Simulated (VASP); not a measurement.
# BiAsPbO6 (P312) in VASP: single point with LDA

Aim: the single point of BiAsPbO6 with LDA.

Program: VASP 6.6.1. These are calculated values, not measurements. Logs are shortened: lines on timing, memory, paths and dates and some standing lists are left out, and cuts for length are marked.

## (1) The cell of the first run

The structure is trigonal, space group P312 (No. 149). Conventional cell: a = 5.344 Å, b = 5.344 Å, c = 5.447 Å, α = 90.00°, β = 90.00°, γ = 120.00°. As (site symmetry 32) has 6 O at 1.88 Å within 2.5 Å. Within 2.8 Å of Bi (site symmetry 32) lie 6 O at 2.13 Å. Within 3.4 Å of Pb (site symmetry 32) lie 6 O at 2.59 Å. Within 2.7 Å of O (site symmetry 1) lie 1 As at 1.88 Å and 1 Bi at 2.13 Å and 3 O at 2.57 to 2.64 Å and 1 Pb at 2.59 Å.

## (2) Single point, LDA

File INCAR:

```
SYSTEM = BiAsPbO6
ALGO = Normal ; EDIFF = 1E-7
ENCUT = 520 ; ISIF = 2
ISMEAR = 0 ; LASPH = .True.
LCHARG = .False. ; LREAL = .False.
LWAVE = .False. ; NBANDS = 45
NELM = 80 ; PREC = Accurate
SIGMA = 0.01
```

File KPOINTS:

```
k-points
0
Gamma
  6 6 6
  0 0 0
```

File POSCAR:

```
BiAsPbO6
1.0
    7.6309003360      0.0000000000      0.0000000000
    1.8711925680      5.0056374580      0.0000000000
    3.7423851350      1.4535932340      3.5269516860
As Bi Pb O
1 1 1 6
Direct
    0.5000000000      0.6666666667      0.1666666667
    0.5000000000      0.3333333333      0.8333333333
    0.0000000000      0.0000000000      0.0000000000
    0.2968972555      0.9647035172      0.0989959062
    0.2968972555      0.3958931617      0.3425060656
    0.2968972555      0.6394033211      0.6678062617
    0.7031027445      0.6394033211      0.6927904172
    0.7031027445      0.3958931617      0.2616007727
    0.7031027445      0.9647035172      0.9363005766
```

Potentials or basis: VASP PAW LDA potentials, release 64 (As, Bi_d, Pb_d, O).

Launch:

```bash
> cat potpaw_LDA.64/As/POTCAR potpaw_LDA.64/Bi_d/POTCAR potpaw_LDA.64/Pb_d/POTCAR potpaw_LDA.64/O/POTCAR > POTCAR
> mpirun -np 1 vasp_std > vasp.out
```

OUTCAR:

```text
SYSTEM = BiAsPbO6
   EDIFF = 1E-7
   ENCUT = 520
   ISIF = 2
   ISMEAR = 0
   LASPH = .True.
   LREAL = .False.
   NELM = 80
   PREC = Accurate

 ion  position               nearest neighbor table
   1  0.500  0.667  0.167-   6 1.88   8 1.88   4 1.88   9 1.88   7 1.88   5 1.88   2 3.09   2 3.09
                             2 3.09
   2  0.500  0.333  0.833-   8 2.13   6 2.13   9 2.13   4 2.13   5 2.13   7 2.13   1 3.09   1 3.09
                             1 3.09
   3  0.000  0.000  0.000-   6 2.59   8 2.59   4 2.59   9 2.59   7 2.59   5 2.59
   4  0.297  0.965  0.099-   1 1.88   2 2.13   3 2.59
   5  0.297  0.396  0.343-   1 1.88   2 2.13   3 2.59
   6  0.297  0.639  0.668-   1 1.88   2 2.13   3 2.59
   7  0.703  0.639  0.693-   1 1.88   2 2.13   3 2.59
   8  0.703  0.396  0.262-   1 1.88   2 2.13   3 2.59
   9  0.703  0.965  0.936-   1 1.88   2 2.13   3 2.59

  LATTYP: Found a hexagonal cell.
 ALAT       =     5.3439468545
 C/A-ratio  =     1.0193367001

  Lattice vectors:

 A1 = (  -3.7423851350,  -1.4535932340,  -3.5269516860)
 A2 = (   1.8711925680,   5.0056374580,   0.0000000000)
 A3 = (   3.8885152010,  -1.4535932340,  -3.5269516860)

Analysis of symmetry for initial positions (statically):
=====================================================================
 Subroutine PRICEL returns:
 Original cell was already a primitive cell.

 Routine SETGRP: Setting up the symmetry group for a
 hexagonal supercell.

 Subroutine GETGRP returns: Found  6 space group operations
 (whereof  6 operations were pure point group operations)
 out of a pool of 24 trial point group operations.

The static configuration has the point symmetry D_3 .

Analysis of symmetry for dynamics (positions and initial velocities):
=====================================================================
 Subroutine PRICEL returns:
 Original cell was already a primitive cell.

 Routine SETGRP: Setting up the symmetry group for a
 hexagonal supercell.

 Subroutine GETGRP returns: Found  6 space group operations
 (whereof  6 operations were pure point group operations)
 out of a pool of 24 trial point group operations.

The dynamic configuration has the point symmetry D_3 .

 Subroutine INISYM returns: Found  6 space group operations
 (whereof  6 operations are pure point group operations),
 and found     1 'primitive' translations

----------------------------------------------------------------------------------------

                                     Primitive cell

  volume of cell :     134.7208

  direct lattice vectors                    reciprocal lattice vectors
     7.630900336  0.000000000  0.000000000     0.131046136 -0.048987278 -0.118861150
     1.871192568  5.005637458  0.000000000     0.000000000  0.199774756 -0.082334905
     3.742385135  1.453593234  3.526951686     0.000000000  0.000000000  0.283530961

  length of vectors
     7.630900336  5.343946855  5.343946855     0.183577820  0.216076351  0.283530961

  position of ions in fractional coordinates (direct lattice)
     0.500000000  0.666666667  0.166666667
     0.500000000  0.333333333  0.833333333
     0.000000000  0.000000000  0.000000000
     0.296897255  0.964703517  0.098995906
     0.296897255  0.395893162  0.342506066
     0.296897255  0.639403321  0.667806262
     0.703102745  0.639403321  0.692790417
     0.703102745  0.395893162  0.261600773
     0.703102745  0.964703517  0.936300577

  ion indices of the primitive-cell ions
   primitive index   ion index
                 1           1
                 2           2
                 3           3
                 4           4
                 5           5
                 6           6
                 7           7
                 8           8
                 9           9

----------------------------------------------------------------------------------------

 KPOINTS: k-points

Automatic generation of k-mesh.
 Grid dimensions read from file:
 generate k-points for:    6    6    6

 Generating k-lattice:

  Cartesian coordinates                     Fractional coordinates (reciprocal lattice)
     0.021841023 -0.008164546 -0.019810192     0.166666667  0.000000000  0.000000000
     0.000000000  0.033295793 -0.013722484     0.000000000  0.166666667  0.000000000
     0.000000000  0.000000000  0.047255160     0.000000000  0.000000000  0.166666667

  Length of vectors
     0.030596303  0.036012725  0.047255160

  Shift w.r.t. Gamma in fractional coordinates (k-lattice)
     0.000000000  0.000000000  0.000000000

 Subroutine IBZKPT returns following result:
 ===========================================

 Found     34 irreducible k-points:

 Following reciprocal coordinates:
            Coordinates               Weight
  0.000000  0.000000  0.000000      1.000000
  0.166667  0.000000  0.000000      2.000000
  0.333333  0.000000  0.000000      2.000000
  0.500000  0.000000  0.000000      1.000000
  0.000000  0.166667  0.000000      6.000000
  0.166667  0.166667  0.000000     12.000000
[... 16 lines left out ...]
  0.000000  0.500000  0.166667     12.000000
  0.333333  0.333333  0.500000     12.000000
 [... further k-points ...]
   k-points           NKPTS =     34   k-points in BZ     NKDIM =     34   number of bands    NBANDS=     45
   number of dos      NEDOS =    301   number of ions     NIONS =      9
   total plane-waves  NPLWV =  96000
   dimension x,y,z NGX =    60 NGY =   40 NGZ =   40
   dimension x,y,z NGXF=   120 NGYF=   80 NGZF=   80
   ions per type =               1   1   1   6
   NGX,Y,Z   is equivalent  to a cutoff of  13.07, 12.44, 12.44 a.u.
   NGXF,Y,Z  is equivalent  to a cutoff of  26.14, 24.89, 24.89 a.u.
 SYSTEM =  BiAsPbO6
   PREC   = accura    normal or accurate (medium, high low for compatibility)
   ISTART =      0    job   : 0-new  1-cont  2-samecut
   ICHARG =      2    charge: 1-file 2-atom 10-const
   ISPIN  =      1    spin polarized calculation?
   LNONCOLLINEAR =      F non collinear calculations
   LSORBIT =      F    spin-orbit coupling
   LASPH  =      T    aspherical Exc in radial PAW
   ENCUT  =  520.0 eV  38.22 Ry    6.18 a.u.  14.19  9.94  9.94*2*pi/ulx,y,z
   NELM   =     80;   NELMIN=  2; NELMDL= -5     # of ELM steps
   EDIFF  = 0.1E-06   stopping-criterion for ELM
   LREAL  =      F    real-space projection
   EDIFFG = 0.1E-05   stopping-criterion for IOM
   NSW    =      0    number of steps for IOM
   IBRION =     -1    ionic relax: 0-MD 1-quasi-New 2-CG
   NFREE  =      0    steps in history (QN), initial steepest desc. (CG)
   ISIF   =      2    stress and relaxation
   ISYM   =      2    0-nonsym 1-usesym 2-fastsym
   POTIM  = 0.5000    time-step for ionic-motion
   TEBEG  =    0.0;   TEEND  =   0.0 temperature during run
   PSTRESS=    0.0 pullay stress
   NELECT =      70.0000    total number of electrons
   NUPDOWN=      -1.0000    fix difference up-down
   EMIN   =  10.00;   EMAX   =-10.00  energy-range for DOS
   EFERMI =   0.00;   METHOD = LEGACY
   ISMEAR =     0;   SIGMA  =   0.01  broadening in eV -4-tet -1-fermi 0-gaus
   EFERMI_NEDOS =   21; number of points for ismear=-14 and -15
   IALGO  =     38    algorithm
   IMIX   =      4    mixing-type and parameters
     AMIX     =   0.40;   BMIX     =  1.00
     AMIX_MAG =   1.60;   BMIX_MAG =  1.00
  volume/ion in A,a.u.               =      14.97       101.02
  Fermi-wavevector in a.u.,A,eV,Ry     =   1.316121  2.487109 23.567679  1.732176
  Thomas-Fermi vector in A             =   2.446256
   LORBIT       =      0    0 simple, 1 ext, 2 COOP (PROOUT), +10 PAW based schemes
   GGA     = CA    functional components
   LHFCALC =     F    Hartree Fock is set to
   AEXX    =    0.0000 exact exchange contribution
   IVDW    =     0    specifies the selected vdW correction
   LEPSILON=     F    determine dielectric tensor
   LRPA    =     F    only Hartree local field effects (RPA)
 non-spin polarized calculation
 Gauss-broadening in eV      SIGMA  =   0.01
  energy-cutoff  :      520.00
  volume of cell :      134.72
 maximum number of plane-waves:      3644
 NGX is ok and might be reduce to    60
   NGX = 29   NGY = 19   NGZ = 19

 number of electron      70.0000001 magnetization

 Free energy of the ion-electron system (eV)
  ---------------------------------------------------
  ext. energy  EPLUGINS =         0.00000000
  ---------------------------------------------------
  free energy    TOTEN  =       -58.11239840 eV

  energy without entropy =      -58.11239840  energy(sigma->0) =      -58.11239840

 E-fermi :   3.3620     XC(G=0): -10.4572

 val. band max:        3.3082538620   @ k =   0.5000   0.3333  -0.3333
 cond. band min:       4.0307496241   @ k =   0.5000   0.0000   0.0000
 fundamental gap:      0.7224957621
 Fermi energy:         3.3620306242

 k-point     1 :       0.0000    0.0000    0.0000
  band No.  band energies     occupation
      1     -19.3024      2.00000
      2     -19.3024      2.00000
      3     -18.9612      2.00000
      4     -18.9215      2.00000
      5     -18.9215      2.00000
      6     -16.5776      2.00000
[... 37 lines left out ...]
     44      11.9172      0.00000
     45      12.1641      0.00000

 k-point     2 :       0.1667    0.0000    0.0000
  band No.  band energies     occupation
      1     -19.3029      2.00000
      2     -19.3022      2.00000
      3     -18.9610      2.00000
      4     -18.9216      2.00000
      5     -18.9214      2.00000
      6     -16.5658      2.00000
[... 37 lines left out ...]
     44      12.2122      0.00000
     45      12.3117      0.00000

 k-point     3 :       0.3333    0.0000    0.0000
  band No.  band energies     occupation
      1     -19.3032      2.00000
      2     -19.3025      2.00000
      3     -18.9608      2.00000
      4     -18.9216      2.00000
      5     -18.9215      2.00000
      6     -16.5413      2.00000
[... 997 lines left out ...]
     44      12.1347      0.00000
     45      12.7252      0.00000

 k-point    24 :       0.3333    0.3333    0.5000
  band No.  band energies     occupation
      1     -19.3245      2.00000
      2     -19.2934      2.00000
      3     -18.9458      2.00000
      4     -18.9327      2.00000
      5     -18.9198      2.00000
      6     -15.9756      2.00000
[... 37 lines left out ...]
     44      12.3391      0.00000
     45      12.6813      0.00000

 [... further k-points ...]

------------------------ aborting loop because EDIFF is reached ----------------------------------------

  FORCE on cell =-STRESS in cart. coord.  units (eV):
  Direction    XX          YY          ZZ          XY          YZ          ZX
  --------------------------------------------------------------------------------------
  -------------------------------------------------------------------------------------
  Total       -6.2120626     -6.3687189     -6.2443530     -0.0680733      0.0617436     -0.1651708
  in kB      -73.8774207    -75.7404665    -74.2614364     -0.8095664      0.7342910     -1.9643058
  external PRESSURE =     -74.6264412 kB  Pullay stress =       0.0000000 kB

 VOLUME and BASIS-vectors are now :
 -----------------------------------------------------------------------------
  energy-cutoff  :      520.00
  volume of cell :      134.72
      direct lattice vectors                 reciprocal lattice vectors
     7.630900336  0.000000000  0.000000000     0.131046136 -0.048987278 -0.118861150
     1.871192568  5.005637458  0.000000000     0.000000000  0.199774756 -0.082334905
     3.742385135  1.453593234  3.526951686     0.000000000  0.000000000  0.283530961

 POSITION                                       TOTAL-FORCE (eV/Angst)
 -----------------------------------------------------------------------------------
      5.68664      3.57936      0.58783         0.000000     -0.000000     -0.000000
      7.55784      2.87987      2.93913         0.000000     -0.000000     -0.000000
      0.00000      0.00000      0.00000         0.000000     -0.000000     -0.000000
      4.44122      4.97286      0.34915         0.269599     -0.078448     -0.102467
      4.28818      2.47956      1.20800         0.185034      0.015082     -0.234247
      5.96123      4.17134      2.35532         0.144418     -0.160569     -0.206635
      9.15444      4.20766      2.44344        -0.144418      0.031653      0.259766
      7.08511      2.36196      0.92265        -0.185034      0.175752      0.155598
     10.67445      6.18996      3.30229        -0.269599      0.016530      0.127985
 -----------------------------------------------------------------------------------
    total drift:                                0.000000     -0.000027      0.000010

  FREE ENERGIE OF THE ION-ELECTRON SYSTEM (eV)
  ---------------------------------------------------
  free  energy   TOTEN  =       -58.1123984024 eV

  energy  without entropy=      -58.1123984024  energy(sigma->0) =      -58.11239840
```

Run time: 2.8 min. Hardware: 1 thread of AMD EPYC 9R45 (Zen 5), shared host; peak memory 0.33 GiB.

Results:

| Property | Result |
| --- | --- |
| Free energy | -58.1124 eV |
| Pressure | -7.5 GPa |
| Largest force | 0.299 eV/Å |
| Band gap on the k mesh | 0.72 eV (least direct gap 1.23 eV) |

Forces in eV/Å, atoms in the order of the input:
```
As   0.000  0.000  0.000
Bi   0.000  0.000  0.000
Pb   0.000  0.000  0.000
O    0.270 -0.078 -0.102
O    0.185  0.015 -0.234
O    0.144 -0.161 -0.207
O   -0.144  0.032  0.260
O   -0.185  0.176  0.156
O   -0.270  0.017  0.128
```

Levels at points of the mesh, in eV from the valence-band top:
| k point | band 32 | band 33 | band 34 | band 35 | band 36 | band 37 | band 38 | band 39 |
| --- | --- | --- | --- | --- | --- | --- | --- | --- |
| (0.00, 0.00, 0.00) | -1.33 | -1.27 | -0.92 | -0.92 | 1.55 | 3.88 | 4.21 | 5.56 |
| (0.50, 0.00, 0.00) | -1.25 | -0.89 | -0.89 | -0.50 | 0.72 | 3.66 | 4.73 | 4.73 |
| (0.00, 0.50, 0.00) | -1.15 | -1.00 | -0.84 | -0.35 | 1.69 | 3.27 | 4.55 | 4.81 |
| (0.50, 0.50, 0.00) | -1.13 | -0.92 | -0.90 | -0.64 | 1.70 | 3.28 | 4.53 | 5.50 |

Caveat: the cell stands under tension; spin-orbit coupling is left out, which moves the levels of the heavy elements.
